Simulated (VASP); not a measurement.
All values below come from PBE GGA, VASP's PBE PAW potentials (set 64) (plane waves; VASP).

The input files of a VASP run:

INCAR:
```
! general
SYSTEM =InP
PREC   =Accurate
ENCUT  =500
LREAL  =.FALSE.
LASPH  =.TRUE.

! electronic loop
EDIFF  =1E-6
NELM   =100
ALGO   =Normal
LMAXMIX=4

! smearing
ISMEAR =0
SIGMA  =0.05

! functional
GGA    =PE

! ions
IBRION =2
NSW    =40
ISIF   =3
EDIFFG =-0.02
PSTRESS=450

! output
LWAVE  =.FALSE.
LCHARG =.FALSE.
```

### KPOINTS
```
Regular mesh
0
gamma
8 8 8
0 0 0
```

### POSCAR
```
InP
1
    0.0000000000     2.7213416281     2.7213416281
    2.7213416281     0.0000000000     2.7213416281
    2.7213416281     2.7213416281     0.0000000000
In P
1 1
Direct
  0.0000000000   0.0000000000   0.0000000000
  0.2500000000   0.2500000000   0.2500000000
```

POTCAR, in this order: In_d P (PBE.64 set). Program: vasp_std.

The resulting files:

File OUTCAR:
```
 ion  position               nearest neighbor table
   1  0.000  0.000  0.000-   2 2.36   2 2.36   2 2.36   2 2.36
   2  0.250  0.250  0.250-   1 2.36   1 2.36   1 2.36   1 2.36
  LATTYP: Found a face centered cubic cell.
 ALAT       =     5.4426832562
 Subroutine PRICEL returns:
 Original cell was already a primitive cell.
 Subroutine GETGRP returns: Found 24 space group operations
The static configuration has the point symmetry T_d .
The dynamic configuration has the point symmetry T_d .
 Subroutine INISYM returns: Found 24 space group operations
 Subroutine IBZKPT returns following result:
 Found     29 irreducible k-points:

 Following reciprocal coordinates:
            Coordinates               Weight
  0.000000  0.000000  0.000000      1.000000
  0.125000  0.000000  0.000000      8.000000
  0.250000  0.000000  0.000000      8.000000
  0.375000  0.000000  0.000000      8.000000
  0.500000  0.000000  0.000000      4.000000
  0.125000  0.125000  0.000000      6.000000
  0.250000  0.125000  0.000000     24.000000
  0.375000  0.125000  0.000000     24.000000
  0.500000  0.125000  0.000000     24.000000
...
```

### OSZICAR
```
       N       E                     dE             d eps       ncg     rms          rms(c)
DAV:   1     0.116731393884E+03    0.11673E+03   -0.85871E+03   754   0.161E+03
DAV:   2    -0.300480944439E+00   -0.11703E+03   -0.11337E+03   814   0.344E+02
DAV:   3    -0.785022651558E+01   -0.75497E+01   -0.74991E+01   967   0.913E+01
DAV:   4    -0.803942037496E+01   -0.18919E+00   -0.18906E+00   939   0.151E+01
DAV:   5    -0.804743104460E+01   -0.80107E-02   -0.80104E-02  1094   0.274E+00    0.826E+00
DAV:   6    -0.754745771043E+01    0.49997E+00   -0.79469E-01  1076   0.204E+01    0.477E+00
DAV:   7    -0.748694629926E+01    0.60511E-01   -0.34734E-01  1018   0.649E+00    0.160E+00
DAV:   8    -0.748557162872E+01    0.13747E-02   -0.34393E-02  1019   0.308E+00    0.705E-01
DAV:   9    -0.748589171075E+01   -0.32008E-03   -0.26038E-03  1057   0.109E+00    0.306E-01
DAV:  10    -0.748594915426E+01   -0.57444E-04   -0.24773E-04  1064   0.156E-01    0.192E-01
DAV:  11    -0.748599457609E+01   -0.45422E-04   -0.27539E-04   814   0.246E-01    0.249E-01
DAV:  12    -0.748600338293E+01   -0.88068E-05   -0.46294E-05   807   0.754E-02    0.467E-02
DAV:  13    -0.748600339800E+01   -0.15075E-07   -0.45843E-06   949   0.162E-02
   1 F= 0.38349010E+01 E0= 0.38349010E+01  d E =0.383490E+01
       N       E                     dE             d eps       ncg     rms          rms(c)
DAV:   1    -0.197947551354E+02   -0.12309E+02   -0.24871E+02   939   0.320E+02    0.400E+01
DAV:   2    -0.448274966417E+01    0.15312E+02   -0.44563E+01   894   0.280E+02    0.761E+00
DAV:   3    -0.362235552249E+01    0.86039E+00   -0.24822E+00  1110   0.229E+01    0.805E+00
DAV:   4    -0.346695583916E+01    0.15540E+00   -0.34971E-01   947   0.786E+00    0.453E+00
DAV:   5    -0.346410024459E+01    0.28556E-02   -0.49576E-02  1098   0.456E+00    0.188E+00
DAV:   6    -0.346833360035E+01   -0.42334E-02   -0.16607E-02  1100   0.229E+00    0.483E-01
DAV:   7    -0.346833297620E+01    0.62415E-06   -0.15436E-03   789   0.366E-01    0.250E-01
DAV:   8    -0.346834071330E+01   -0.77371E-05   -0.54346E-05  1082   0.116E-01    0.159E-01
DAV:   9    -0.346832069842E+01    0.20015E-04   -0.43394E-05   879   0.964E-02    0.414E-02
DAV:  10    -0.346832128712E+01   -0.58870E-06   -0.21447E-06   786   0.124E-02
   2 F= 0.50241065E+01 E0= 0.50241065E+01  d E =0.118921E+01
       N       E                     dE             d eps       ncg     rms          rms(c)
DAV:   1    -0.138263675368E+02   -0.10358E+02   -0.20945E+02   969   0.470E+02    0.157E+01
DAV:   2    -0.825990321540E+01    0.55665E+01   -0.12791E+01   979   0.840E+01    0.700E+00
DAV:   3    -0.691282594849E+01    0.13471E+01   -0.42347E+00   982   0.520E+01    0.143E+00
DAV:   4    -0.689528742673E+01    0.17539E-01   -0.39852E-01   932   0.850E+00    0.104E+00
DAV:   5    -0.688374676870E+01    0.11541E-01   -0.15803E-02  1106   0.125E+00    0.590E-01
DAV:   6    -0.687997866196E+01    0.37681E-02   -0.27003E-03  1206   0.160E+00    0.276E-01
DAV:   7    -0.687951240295E+01    0.46626E-03   -0.15347E-03  1022   0.504E-01    0.121E-01
DAV:   8    -0.687952446515E+01   -0.12062E-04   -0.88635E-05  1035   0.826E-02    0.753E-02
DAV:   9    -0.687951670601E+01    0.77591E-05   -0.27291E-05   904   0.114E-01    0.448E-02
DAV:  10    -0.687951879005E+01   -0.20840E-05   -0.27481E-06   752   0.219E-02    0.129E-02
DAV:  11    -0.687951782593E+01    0.96412E-06   -0.18345E-07   402   0.119E-02
   3 F= 0.36920953E+01 E0= 0.36920953E+01  d E =-.142806E+00
       N       E                     dE             d eps       ncg     rms          rms(c)
DAV:   1    -0.683020807231E+01    0.49311E-01   -0.10180E-01   954   0.831E+00    0.502E-01
DAV:   2    -0.682639816828E+01    0.38099E-02   -0.76951E-03   964   0.281E+00    0.158E-01
DAV:   3    -0.682577568022E+01    0.62249E-03   -0.16187E-03   999   0.119E+00    0.111E-01
DAV:   4    -0.682577376868E+01    0.19115E-05   -0.11682E-04   789   0.119E-01    0.815E-02
DAV:   5    -0.682576711470E+01    0.66540E-05   -0.14030E-05   882   0.456E-02    0.337E-02
DAV:   6    -0.682576887720E+01   -0.17625E-05   -0.29569E-06   892   0.187E-02    0.145E-02
DAV:   7    -0.682577030484E+01   -0.14276E-05   -0.41964E-07   433   0.843E-03    0.248E-03
DAV:   8    -0.682577017824E+01    0.12660E-06   -0.14731E-07   402   0.650E-03
   4 F= 0.36910847E+01 E0= 0.36910847E+01  d E =-.143816E+00
       N       E                     dE             d eps       ncg     rms          rms(c)
DAV:   1    -0.681047906904E+01    0.15291E-01   -0.84287E-03   964   0.241E+00    0.144E-01
DAV:   2    -0.681016326234E+01    0.31581E-03   -0.63048E-04   974   0.800E-01    0.456E-02
DAV:   3    -0.681011302564E+01    0.50237E-04   -0.13506E-04   999   0.343E-01    0.318E-02
DAV:   4    -0.681011374173E+01   -0.71608E-06   -0.97286E-06   789   0.344E-02
   5 F= 0.36910612E+01 E0= 0.36910612E+01  d E =-.143840E+00
```

**OUTCAR**
```
------------------------ aborting loop because EDIFF is reached ----------------------------------------
  FORCE on cell =-STRESS in cart. coord.  units (eV):
  Direction    XX          YY          ZZ          XY          YZ          ZX
  --------------------------------------------------------------------------------------
  Total       10.5353937     10.5353937     10.5353937      0.0000000      0.0000000     -0.0000000
  in kB      451.4663560    451.4663560    451.4663560      0.0000000      0.0000000     -0.0000000
  external PRESSURE =       1.4663560 kB  Pullay stress =     450.0000000 kB
  volume of cell :       37.39
      direct lattice vectors                 reciprocal lattice vectors
     0.000000000  2.654006537  2.654006537    -0.188394412  0.188394412  0.188394412
     2.654006537 -0.000000000  2.654006537     0.188394412 -0.188394412  0.188394412
     2.654006537  2.654006537 -0.000000000     0.188394412  0.188394412 -0.188394412
  FREE ENERGIE OF THE ION-ELECTRON SYSTEM (eV)
  ---------------------------------------------------
  free  energy   TOTEN  =        -6.8101137417 eV

  energy  without entropy=       -6.8101137417  energy(sigma->0) =       -6.81011374
  enthalpy is  TOTEN    =         3.6910611529 eV   P V=       10.5011748946

 reached required accuracy - stopping structural energy minimisation
```
(Selected blocks of OUTCAR.)

CONTCAR:
```
InP
   1.00000000000000
     0.0000000000000000    2.6540065367771328    2.6540065367771328
     2.6540065367771328   -0.0000000000000000    2.6540065367771328
     2.6540065367771328    2.6540065367771328   -0.0000000000000000
  In              P
     1     1
Direct
     0.0000000000000000    0.0000000000000000    0.0000000000000000
     0.2500000000000000    0.2500000000000000    0.2500000000000000
```

**OUTCAR**
```
 val. band max:        9.1053656204   @ k =   0.0000   0.0000   0.0000

 cond. band min:      10.2016719228   @ k =   0.5000   0.5000   0.0000


 Fermi energy:         9.3548877293

 k-point     1 :       0.0000    0.0000    0.0000
  band No.  band energies     occupation
      1      -6.1600      2.00000
      2      -6.1600      2.00000
      3      -6.1600      2.00000
      4      -5.7894      2.00000
      5      -5.7894      2.00000
      6      -4.9394      2.00000
      7       9.1054      2.00000
      8       9.1054      2.00000
      9       9.1054      2.00000
     10      11.2959      0.00000
     11      12.9611      0.00000
     12      12.9611      0.00000
     13      12.9611      0.00000

 k-point     2 :       0.1250    0.0000    0.0000
  band No.  band energies     occupation
      1      -6.2343      2.00000
      2      -6.1410      2.00000
      3      -6.1410      2.00000
      4      -5.7898      2.00000
      5      -5.7898      2.00000
      6      -4.6417      2.00000
      7       7.4109      2.00000
      8       8.7902      2.00000
      9       8.7902      2.00000
     10      11.8072      0.00000
     11      13.3703      0.00000
     12      13.3703      0.00000
     13      13.5475      0.00000

 k-point     3 :       0.2500    0.0000    0.0000
  band No.  band energies     occupation
      1      -6.3648      2.00000
      2      -6.1013      2.00000
      3      -6.1013      2.00000
      4      -5.7838      2.00000
      5      -5.7838      2.00000
      6      -3.8487      2.00000
      7       4.8475      2.00000
      8       8.2043      2.00000
      9       8.2043      2.00000
     10      11.5903      0.00000
     11      13.8917      0.00000
     12      13.8917      0.00000
     13      15.1599      0.00000

 k-point     4 :       0.3750    0.0000    0.0000
  band No.  band energies     occupation
      1      -6.4648      2.00000
      2      -6.0729      2.00000
      3      -6.0729      2.00000
...
```

Energy and stress use the plane-wave basis of the starting cell. Unless said otherwise, spin-orbit coupling is left out, though it shifts the bands of the heavy elements here.

The compound is InP in the zinc blende structure. This run relaxes it under an external pressure of 45 GPa. Real InP has left zinc blende for denser structures well below this pressure, so the compressed cell is hypothetical. Symmetry was kept, so distortions that lower it aren't found.
